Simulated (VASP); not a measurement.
Consider the following.

```yaml
crystal:
  lattice:
    - [3.18309, 0.00000, 0.00000]
    - [0.00000, 3.18309, 0.00000]
    - [0.00000, 0.00000, 3.18309]
  atoms:
    - { symbol: Zn, position: [0.50000, 0.50000, 0.50000] }
    - { symbol: Au, position: [0.00000, 0.00000, 0.00000] }
```

Method: PBE GGA, VASP's PBE PAW potentials (set 64) (plane waves; VASP 6.6.1). Settings: 480 eV cut-off, 14×14×14 Γ-centred mesh, first-order Methfessel-Paxton smearing of 0.10 eV, potentials Zn Au.

Each row applies one change to this cell, which was relaxed at other settings and keeps the small stress of the first row; at a fixed cut-off the stress holds a Pulay part, so it need not integrate to ΔE exactly. Stress is in GPa, positive when the cell is compressed.

```csv
change,ΔE (meV/atom),σxx,σyy,σzz,"largest shear component, with its sign (GPa)",largest force (eV/Å)
none,0.0,0.44,0.44,0.44,0.00,0.000
isotropic strain of +0.5 %,0.4,-1.25,-1.25,-1.25,0.00,0.000
isotropic strain of -0.5 %,2.3,2.29,2.29,2.29,0.00,0.000
isotropic strain of +1.0 %,3.3,-2.79,-2.79,-2.79,0.00,0.000
isotropic strain of -1.0 %,7.4,4.33,4.33,4.33,0.00,0.000
isotropic strain of +1.5 %,8.6,-4.18,-4.18,-4.18,0.00,0.000
isotropic strain of -1.5 %,15.6,6.56,6.56,6.56,0.00,0.000
isotropic strain of +2.0 %,16.0,-5.49,-5.49,-5.49,0.00,0.000
isotropic strain of -2.0 %,27.1,8.97,8.97,8.97,0.00,0.000
isotropic strain of +2.5 %,25.5,-6.68,-6.68,-6.68,0.00,0.000
isotropic strain of -2.5 %,42.0,11.59,11.59,11.59,0.00,0.000
isotropic strain of +3.0 %,36.9,-7.75,-7.75,-7.75,0.00,0.000
isotropic strain of -3.0 %,60.7,14.42,14.42,14.42,0.00,0.000
```

Failed runs are left out, and for metals the shear rows, which the mesh's noise covers.

The compound is AuZn in the CsCl type structure. The electron count is odd and the run is not spin-polarised, which forces a metal.
